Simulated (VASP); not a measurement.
# SnSO with PBEsol: from relaxation to properties, part 3 of 4

What structure does SnSO take at this level, and what are its properties? The cell is invented: it takes the structure of a Materials Project entry for SnSeS (space group 156 there), with some of its atoms replaced by other elements, volume scaled by an estimate. It may not be a known or stable phase.

VASP 6.6.1; PBEsol; plane waves and PAW (Sn_d, S, O); invented cell.

So far, gap on the k-mesh (eV): step 2 (rough relaxation of the start cell) 0.268; step 3 (relaxing cell and atoms (PBEsol)) 0.268. The relaxed cell has a = 3.425, c = 5.397 Å (conventional setting).

### Step 5. Band structure (PBEsol)

The mesh alone shows little of the dispersion and can miss band extrema, so KPOINTS_OPT adds a path through the symmetry points after the self-consistent cycle.

Input file INCAR:

```
SYSTEM = SnSO
PREC = Accurate
ENCUT = 520
EDIFF = 1E-06
NELM = 100
ISMEAR = 0
SIGMA = 0.05
LREAL = .FALSE.
ALGO = Normal
GGA = PS
NBANDS = 26
LORBIT = 11
LWAVE = .FALSE.
LCHARG = .FALSE.
```

Input file POSCAR:

```
SnSO
1.0
    3.4252663716      0.0000000000      0.0000000000
   -1.7126331858      2.9663681962      0.0000000000
    0.0000000000      0.0000000000      5.3969445207
Sn S O
1 1 1
Direct
    0.3333333300      0.6666666700      0.9638322528
    0.6666666700      0.3333333300      0.2464994358
    0.0000000000      0.0000000000      0.7896693114
```

Input file KPOINTS:

```
Automatic mesh
0
Gamma
7 7 4
0 0 0
```

Input file KPOINTS_OPT:

```
Line mode
16
Line-mode
Reciprocal
  0.00000000   0.00000000   0.00000000 GAMMA
  0.50000000   0.00000000   0.00000000 M

  0.50000000   0.00000000   0.00000000 M
  0.33333333   0.33333333   0.00000000 K

  0.33333333   0.33333333   0.00000000 K
  0.00000000   0.00000000   0.00000000 GAMMA

  0.00000000   0.00000000   0.00000000 GAMMA
  0.00000000   0.00000000   0.50000000 A

  0.00000000   0.00000000   0.50000000 A
  0.50000000   0.00000000   0.50000000 L

  0.50000000   0.00000000   0.50000000 L
  0.33333333   0.33333333   0.50000000 H

  0.33333333   0.33333333   0.50000000 H
  0.00000000   0.00000000   0.50000000 A

  0.50000000   0.00000000   0.50000000 L
  0.50000000   0.00000000   0.00000000 M

  0.33333333   0.33333333   0.00000000 K
  0.33333333   0.33333333   0.50000000 H
```

PAW data sets: Sn_d, S and O (PBE family, release 64).

Launch:

```
> mpirun -np 1 vasp_std
```

The log of the run:

```text
[... set-up lines as in an earlier step ...]
 entering main loop
       N       E                     dE             d eps       ncg     rms          rms(c)
DAV:   1     0.225200093758E+03    0.22520E+03   -0.12178E+04  1600   0.135E+03
DAV:   2     0.111666390513E+02   -0.21403E+03   -0.19807E+03  1564   0.395E+02
DAV:   3    -0.171101102360E+02   -0.28277E+02   -0.27861E+02  1752   0.109E+02
DAV:   4    -0.179866275832E+02   -0.87652E+00   -0.87553E+00  1716   0.203E+01
DAV:   5    -0.180033965997E+02   -0.16769E-01   -0.16766E-01  1916   0.301E+00    0.102E+01
DAV:   6    -0.164634695486E+02    0.15399E+01   -0.71003E+00  2062   0.306E+01    0.572E+00
DAV:   7    -0.163062702181E+02    0.15720E+00   -0.11954E+00  1764   0.585E+00    0.375E+00
DAV:   8    -0.162832221700E+02    0.23048E-01   -0.19963E-01  1674   0.282E+00    0.978E-01
DAV:   9    -0.162816094852E+02    0.16127E-02   -0.21973E-02  1970   0.918E-01    0.394E-01
DAV:  10    -0.162818631403E+02   -0.25366E-03   -0.37397E-03  1628   0.390E-01    0.112E-01
DAV:  11    -0.162818618691E+02    0.12712E-05   -0.20151E-04  1764   0.916E-02    0.503E-02
DAV:  12    -0.162819122843E+02   -0.50415E-04   -0.64605E-05  1540   0.440E-02    0.139E-02
DAV:  13    -0.162819121197E+02    0.16459E-06   -0.30597E-06  1816   0.112E-02
   1 F= -.16281912E+02 E0= -.16281912E+02  d E =-.373052E-06
 Start KPOINTS_OPT (optional k-point list driver)
k-point batch [1-28\144]
       N       E                     dE             ncg
DAV:   1     0.174326904578E+04   -0.17167E+05     1588
DAV:   2    -0.424400825436E+04   -0.59873E+04     1528
DAV:   3    -0.504656579810E+04   -0.80256E+03     1784
DAV:   4    -0.507238183636E+04   -0.25816E+02     1740
DAV:   5    -0.507288302885E+04   -0.50119E+00     1926
DAV:   6    -0.507289951018E+04   -0.16481E-01     1776
DAV:   7    -0.507290050993E+04   -0.99975E-03     2236
DAV:   8    -0.507290051814E+04   -0.82096E-05     1526
DAV:   9    -0.507290051824E+04   -0.10595E-06     1268
[...]
k-point batch [141-144\144]
       N       E                     dE             ncg
DAV:   1     0.236802745948E+05   -0.40130E+04      216
DAV:   2     0.228437718450E+05   -0.83650E+03      232
DAV:   3     0.227394672484E+05   -0.10430E+03      244
DAV:   4     0.227363878256E+05   -0.30794E+01      240
DAV:   5     0.227363226066E+05   -0.65219E-01      280
DAV:   6     0.227363202006E+05   -0.24059E-02      264
DAV:   7     0.227363201050E+05   -0.95613E-04      296
DAV:   8     0.227363201047E+05   -0.30819E-06      200
```

It took 2.1 min on 1 MPI rank of AMD EPYC 7R43, shared host; peak memory 0.18 GiB.

From OUTCAR (step 5):

```text
   k-points           NKPTS =     28   k-points in BZ     NKDIM =     28   number of bands    NBANDS=     26

   NELECT =      26.0000    total number of electrons

 E-fermi :   5.1186

 k-point     1 :       0.0000    0.0000    0.0000
  band No.  band energies     occupation
    ...
      9       2.1319      2.00000
     10       2.1319      2.00000
     11       3.7834      2.00000
     12       4.9513      2.00000
     13       4.9513      2.00000
     14       5.2479      0.00025
     15       9.6294      0.00000
     16      11.8221      0.00000
     17      11.8221      0.00000
     18      15.1739      0.00000
    ...

  Total       -0.0001799     -0.0001799      0.0196196      0.0000000      0.0000000      0.0000000
  in kB       -0.0052549     -0.0052549      0.5732348      0.0000000      0.0000000      0.0000000
  external PRESSURE =       0.1875750 kB  Pullay stress =       0.0000000 kB

 POSITION                                       TOTAL-FORCE (eV/Angst)
 -----------------------------------------------------------------------------------
     -0.00000      1.97758      5.20175        -0.000000      0.000000     -0.001942
      1.71263      0.98879      1.33034        -0.000000      0.000000     -0.000899
      0.00000      0.00000      4.26180         0.000000     -0.000000      0.002841
 -----------------------------------------------------------------------------------
    total drift:                               -0.000004      0.000013     -0.000420

  FREE ENERGIE OF THE ION-ELECTRON SYSTEM (eV)
  ---------------------------------------------------
  free  energy   TOTEN  =       -16.2819121197 eV

  energy  without entropy=      -16.2819117467  energy(sigma->0) =      -16.28191193

[... 8 parts as in an earlier step ...]

[... 8 further parts left out ...]
```

Spin-orbit coupling is off here; with elements this heavy it splits and shifts levels by tenths of an eV or more.

Numbers from this step:

```yaml
bands: 26
fermi_energy: 5.119 eV
pressure: 0.01876 GPa
least_gap_on_mesh_and_path: 0.2669 eV
least_direct_gap_on_mesh_and_path: 0.2964 eV
```

The electronic bands at the labelled points (eV, zero at the valence-band top; v1 is the highest filled band, c1 the lowest empty one):

| point | v4 | v3 | v2 | v1 | c1 | c2 | c3 | c4 |
| --- | --- | --- | --- | --- | --- | --- | --- | --- |
| Γ | -2.85 | -1.20 | -0.03 | -0.03 | 0.27 | 4.65 | 6.84 | 6.84 |
| 0.47 of the way | -3.38 | -2.36 | -1.05 | -0.38 | 1.96 | 4.43 | 7.07 | 7.77 |
| M | -3.97 | -2.96 | -1.38 | -0.69 | 1.96 | 4.78 | 6.30 | 6.72 |
| 0.47 of the way | -4.30 | -3.01 | -1.55 | -1.36 | 2.51 | 5.70 | 6.31 | 7.25 |
| K | -4.12 | -3.74 | -1.94 | -1.43 | 2.88 | 6.17 | 6.60 | 6.77 |
| 0.47 of the way | -4.09 | -2.40 | -1.46 | -0.91 | 2.56 | 4.77 | 7.27 | 7.52 |
| Γ | -2.85 | -1.20 | -0.03 | -0.03 | 0.27 | 4.65 | 6.84 | 6.84 |
| 0.47 of the way | -2.85 | -1.78 | -0.02 | -0.02 | 0.93 | 4.65 | 6.78 | 6.78 |
| A | -2.85 | -2.33 | 0.00 | 0.00 | 1.60 | 4.62 | 6.71 | 6.71 |
| 0.47 of the way | -3.34 | -2.11 | -1.78 | -0.45 | 2.35 | 4.81 | 6.90 | 7.72 |
| L | -3.91 | -2.35 | -1.35 | -0.83 | 1.70 | 4.76 | 7.06 | 7.88 |
| 0.47 of the way | -4.46 | -2.88 | -1.20 | -1.08 | 2.29 | 5.81 | 6.75 | 7.46 |
| H | -4.44 | -4.06 | -1.29 | -0.85 | 2.96 | 5.52 | 7.28 | 7.61 |
| 0.47 of the way | -3.77 | -2.27 | -1.66 | -1.01 | 2.58 | 5.57 | 6.74 | 7.58 |
| A | -2.85 | -2.33 | 0.00 | 0.00 | 1.60 | 4.62 | 6.71 | 6.71 |
| jump to L | -3.91 | -2.35 | -1.35 | -0.83 | 1.70 | 4.76 | 7.06 | 7.88 |
| 0.47 of the way | -3.94 | -2.67 | -1.28 | -0.76 | 1.77 | 4.72 | 6.73 | 7.36 |
| M | -3.97 | -2.96 | -1.38 | -0.69 | 1.96 | 4.78 | 6.30 | 6.72 |
| jump to K | -4.12 | -3.74 | -1.94 | -1.43 | 2.88 | 6.17 | 6.60 | 6.77 |
| 0.47 of the way | -4.28 | -3.89 | -1.64 | -1.16 | 2.92 | 6.08 | 6.72 | 6.95 |
| H | -4.44 | -4.06 | -1.29 | -0.85 | 2.96 | 5.52 | 7.28 | 7.61 |

Of the projections kept (Sn, S, O), the largest for each band there; the rest of the weight can lie on other orbitals:

```
point      v4      v3      v2      v1       c1       c2       c3       c4
    Γ  O 0.86  O 0.76  S 0.86  S 0.86  Sn 0.48  Sn 0.60  Sn 0.87  Sn 0.87
    M  O 0.68  O 0.57  S 0.49  S 0.68  Sn 0.56  Sn 0.67   O 0.55  Sn 0.50
    K  O 0.36  O 0.38  O 0.67  S 0.66  Sn 0.47  Sn 0.64  Sn 0.56   O 0.50
    Γ  O 0.86  O 0.76  S 0.86  S 0.86  Sn 0.48  Sn 0.60  Sn 0.87  Sn 0.87
    A  O 0.86  O 0.83  S 0.86  S 0.86  Sn 0.54  Sn 0.55  Sn 0.89  Sn 0.89
    L  O 0.69  O 0.60  S 0.49  S 0.71  Sn 0.51  Sn 0.57  Sn 0.48  Sn 0.86
```

The electronic bands as a text plot (rows in eV, shown from -7.8 to 6.3 only):

```
    6.0 |          ++++                      +  +++           ++
    5.4 |         +    ++   +               + ++   +++          +
    4.8 |+++   +++       +++ +++++++++++++++          +++++++
    4.2 |   +++
    3.6 |
    3.0 |           +++++                     +++            ++++
    2.5 |    ++   ++     ++          +++     +   +++++
    1.9 |   +  +++         +      +++   +++++         +++++++
    1.3 |  +                     +
    0.7 | +                 ++ ++
    0.1 |+*                  *+******                 **
   -0.5 | *******          ***      *****           **    ***
   -1.1 |******* **   *********      *   ***********  * ****  ***
   -1.6 |  *    ******  ** *   **     ****        ****      ****
   -2.2 |   *        *** **      ***********       *******
   -2.8 |**  ******     *   *********       *    **   **  ***
   -3.4 | ****     ** **   ***       ***     *  *   ***
   -4.0 |  ** ***** ********          * ****  **  ***   *********
   -4.6 |    **    ***  **             *    ****** *           **
   -5.2 |      *****  **         ****   **  *******    * ********
   -5.7 |***               ******    *    **         ** *
   -6.3 |   **           **           **           **
   -6.9 |     **        *               *         *
   -7.5 |       ********                 *********      *********
         Γ      M    K        Γ   A       L    H       A|L M|K  H
```

The path finds the gap of the mesh within 0.02 eV, so the mesh comes close to both band edges.

### Step 6. Density of states (PBEsol)

Here the states are counted by energy and projected on the atoms. The mesh is finer than in the run before.

INCAR: that of step 5 with these lines changed.

```diff
@@ -5,3 +5,3 @@
 NELM = 100
-ISMEAR = 0
+ISMEAR = -5
 SIGMA = 0.05
@@ -14 +14,2 @@
 LCHARG = .FALSE.
+NEDOS = 2001
```

POSCAR is that of step 5.

Input file KPOINTS:

```
Automatic mesh
0
Gamma
10 10 5
0 0 0
```

Launch:

```
> mpirun -np 1 vasp_std
```

The log of the run:

```text
[... set-up lines as in an earlier step ...]
 entering main loop
       N       E                     dE             d eps       ncg     rms          rms(c)
DAV:   1     0.226804723828E+03    0.22680E+03   -0.12318E+04  3322   0.134E+03
DAV:   2     0.112596420937E+02   -0.21555E+03   -0.20024E+03  3184   0.395E+02
DAV:   3    -0.171044620837E+02   -0.28364E+02   -0.27945E+02  3716   0.109E+02
DAV:   4    -0.179878214994E+02   -0.88336E+00   -0.88226E+00  3508   0.206E+01
DAV:   5    -0.180049639674E+02   -0.17142E-01   -0.17140E-01  4028   0.303E+00    0.102E+01
DAV:   6    -0.164675537817E+02    0.15374E+01   -0.71369E+00  4362   0.306E+01    0.573E+00
DAV:   7    -0.163083571934E+02    0.15920E+00   -0.11891E+00  3676   0.585E+00    0.376E+00
DAV:   8    -0.162853067410E+02    0.23050E-01   -0.20183E-01  3558   0.283E+00    0.978E-01
DAV:   9    -0.162836924981E+02    0.16142E-02   -0.22168E-02  4030   0.921E-01    0.393E-01
DAV:  10    -0.162839373221E+02   -0.24482E-03   -0.37607E-03  3412   0.391E-01    0.111E-01
DAV:  11    -0.162839367697E+02    0.55241E-06   -0.20296E-04  3674   0.913E-02    0.498E-02
DAV:  12    -0.162839862423E+02   -0.49473E-04   -0.63392E-05  3230   0.437E-02    0.134E-02
DAV:  13    -0.162839862150E+02    0.27233E-07   -0.30874E-06  3812   0.113E-02
   1 F= -.16283986E+02 E0= -.16283986E+02  d E =0.000000E+00
```

Elapsed: 66 s, on 1 MPI rank; peak memory 0.19 GiB.

From OUTCAR (step 6):

```text
   k-points           NKPTS =     58   k-points in BZ     NKDIM =     58   number of bands    NBANDS=     26

   NELECT =      26.0000    total number of electrons

 E-fermi :   4.9960

 k-point     1 :       0.0000    0.0000    0.0000
  band No.  band energies     occupation
    ...
      9       2.1323      2.00000
     10       2.1323      2.00000
     11       3.7833      2.00000
     12       4.9489      2.00000
     13       4.9489      2.00000
     14       5.2476      0.00000
     15       9.6284      0.00000
     16      11.8215      0.00000
     17      11.8215      0.00000
     18      15.1730      0.00000
    ...

  Total       -0.0082928     -0.0082928      0.0259288      0.0000000      0.0000000     -0.0000000
  in kB       -0.2422961     -0.2422962      0.7575740      0.0000000      0.0000000     -0.0000000
  external PRESSURE =       0.0909939 kB  Pullay stress =       0.0000000 kB

 POSITION                                       TOTAL-FORCE (eV/Angst)
 -----------------------------------------------------------------------------------
     -0.00000      1.97758      5.20175         0.000000      0.000000     -0.007070
      1.71263      0.98879      1.33034         0.000000     -0.000000      0.004213
      0.00000      0.00000      4.26180        -0.000000     -0.000000      0.002858
 -----------------------------------------------------------------------------------
    total drift:                               -0.000004      0.000013     -0.000423

  FREE ENERGIE OF THE ION-ELECTRON SYSTEM (eV)
  ---------------------------------------------------
  free  energy   TOTEN  =       -16.2839862150 eV

  energy  without entropy=      -16.2839862150  energy(sigma->0) =      -16.28398622

[... 6 parts as in an earlier step ...]

[... 10 further parts left out ...]
```

This step gave:

```yaml
irreducible_k_points: 58
fermi_energy: 4.996 eV
pressure: 0.009099 GPa
valence_top_at_k: 0, 0, 0.4
gap_on_the_k_mesh: 0.2723 eV
least_direct_gap_on_the_k_mesh: 0.2987 eV
```

The density of states has structure finer than the step of the table below, so its rows give means over 1 eV, whole bins alone (the curve runs from -12.0 to 8.21 eV). Peaks (eV: height): total -11.7: 3.17, -1.3: 4.81, -1.0: 5.17, 6.9: 5.13; O p -3.9: 1.22, -2.9: 1.14, -1.3: 1.39, -1.0: 1.27; S p -2.9: 0.433, -1.3: 1.40, -1.0: 1.82, 2.3: 0.394; Sn p -5.1: 0.451, 5.0: 0.753, 6.9: 1.22, 7.6: 1.11; Sn s -7.5: 1.21, 2.3: 0.727, 5.0: 0.157.

States under -12.0 eV and over 8.2 eV are left out. Density of states against energy, zero at the valence-band top; means over each step; 7 of 8 lines; values in states/eV/cell:

```csv
energy (eV),total,O p,S p,Sn p,Sn s,Sn d,S s
-11,0.0568,3.6e-4,4.1e-4,0.00280,6.5e-4,0.00147,0.0352
-10,0,0,0,0,0,0,0
-9,0,0,0,0,0,0,0
-8,0.342,0.0541,0.0220,6.8e-4,0.154,0.00204,0.0124
-7,1.03,0.174,0.0601,0.00846,0.407,0.00826,0.0715
-6,0.595,0.0921,0.0456,0.00425,0.187,0.00554,0.0620
-5,1.35,0.337,0.182,0.233,0.0161,0.0180,0.0310
-4,2.15,0.844,0.195,0.316,0.00646,0.0406,0.0303
-3,1.74,0.691,0.233,0.181,0.00352,0.0405,0.0133
-2,1.40,0.398,0.361,0.0553,0.00891,0.0404,0.0101
-1,2.99,0.706,1.04,0.0718,0.0105,0.116,0.0109
0,0.398,0.0172,0.208,0.0181,4.8e-4,0.0167,3.9e-4
1,0.0991,0.00991,0.0172,0.0126,0.0173,8.4e-4,7.9e-4
2,1.32,0.246,0.197,0.0712,0.361,0.0221,0.00354
3,0.575,0.140,0.0837,0.0123,0.175,0.00481,3.3e-4
4,0.0624,0.00314,0.00450,0.0162,0.00258,4.6e-4,0.00205
5,1.46,0.0617,0.151,0.373,0.0548,0.0148,0.0470
6,0.619,0.0631,0.0553,0.149,0.00674,0.00748,0.00774
7,3.03,0.358,0.175,0.757,0.0123,0.100,0.0694
```

The gap on this mesh is 0.27 eV. In the top eV of the valence band the largest shares in the PAW spheres are S p 45 % and O p 12 %; in the lowest eV of the conduction band, S p 17 %, Sn s 17 % and Sn p 13 %. The rest lies in smaller channels or between the spheres.

(Continued in part 4 of 4.)

[Lines on the potential files, build, host, timing and source positions are cut from VASP's logs without a mark.]

[Logs are printed without paths, hosts, clocks, repeated set-up lines and the standing remarks that a program may print on its own settings, such as how far it seeks lower states.]

[Hosts, paths, dates, database ids (printed as entryN), source tags and the programs' standing remarks are cut or masked in the printed files.]

[A measured line is paired with the nearest computed mode of its activity, which favours agreement.]

[In band tables of VASP the shares of atoms and orbitals are scaled to a sum of 1 inside the atoms' spheres.]
